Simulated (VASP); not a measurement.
A convergence study with VASP on Nb (bcc): one setting is varied, all else stays as given below, so the limit is that of these other settings. Each run relaxes cell and ions from the cell shown.

```xyz
1
Lattice="-1.6500 1.6500 1.6500 1.6500 -1.6500 1.6500 1.6500 1.6500 -1.6500" Properties=species:S:1:pos:R:3 pbc="T T T"
Nb     0.0000     0.0000     0.0000
```

Level of theory: PBEsol GGA, VASP's PBE PAW potentials (set 64) (plane waves; VASP). The tightest run used: 550 eV cut-off, 20×20×20 Γ-centred mesh, first-order Methfessel-Paxton smearing of 0.10 eV, potentials Nb_sv.

Task: The settings run are 2×2×2 mesh; 3×3×3 mesh; 4×4×4 mesh; 5×5×5 mesh; 6×6×6 mesh; 7×7×7 mesh; 8×8×8 mesh; 9×9×9 mesh; 10×10×10 mesh; 11×11×11 mesh; 12×12×12 mesh; 14×14×14 mesh; 15×15×15 mesh; 16×16×16 mesh; 17×17×17 mesh; 18×18×18 mesh; 19×19×19 mesh; 20×20×20 mesh. From which on does the relaxed volume stay within 0.1 Å³/atom of the tightest run?

Result: From 12×12×12 mesh on: it is off by 0.023 there and by no more than 0.1 in any finer run, while 11×11×11 mesh is off by 0.110.
```csv
setting,relaxed volume (Å³/atom),E (eV/atom),irreducible k-points,difference judged (Å³/atom)
2×2×2 mesh,15.485,-12.1952,3,1.983
3×3×3 mesh,17.178,-11.0559,4,0.290
4×4×4 mesh,17.917,-10.9679,8,0.449
5×5×5 mesh,17.342,-10.9050,10,0.125
6×6×6 mesh,17.178,-10.9532,16,0.290
7×7×7 mesh,17.506,-10.9231,20,0.038
8×8×8 mesh,17.548,-10.9770,29,0.080
9×9×9 mesh,17.437,-10.9629,35,0.031
10×10×10 mesh,17.501,-10.9277,47,0.033
11×11×11 mesh,17.578,-10.9403,56,0.110
12×12×12 mesh,17.491,-10.9660,72,0.023
14×14×14 mesh,17.487,-10.9478,104,0.019
15×15×15 mesh,17.521,-10.9502,120,0.054
16×16×16 mesh,17.455,-10.9552,145,0.013
17×17×17 mesh,17.451,-10.9534,165,0.017
18×18×18 mesh,17.490,-10.9521,195,0.022
19×19×19 mesh,17.481,-10.9546,220,0.014
20×20×20 mesh,17.468,-10.9537,256,0.000
```

VASP warned of too few bands at 2×2×2 mesh.

The compound is Nb in the bcc structure. VASP warned that the highest band is occupied, so more bands are needed.
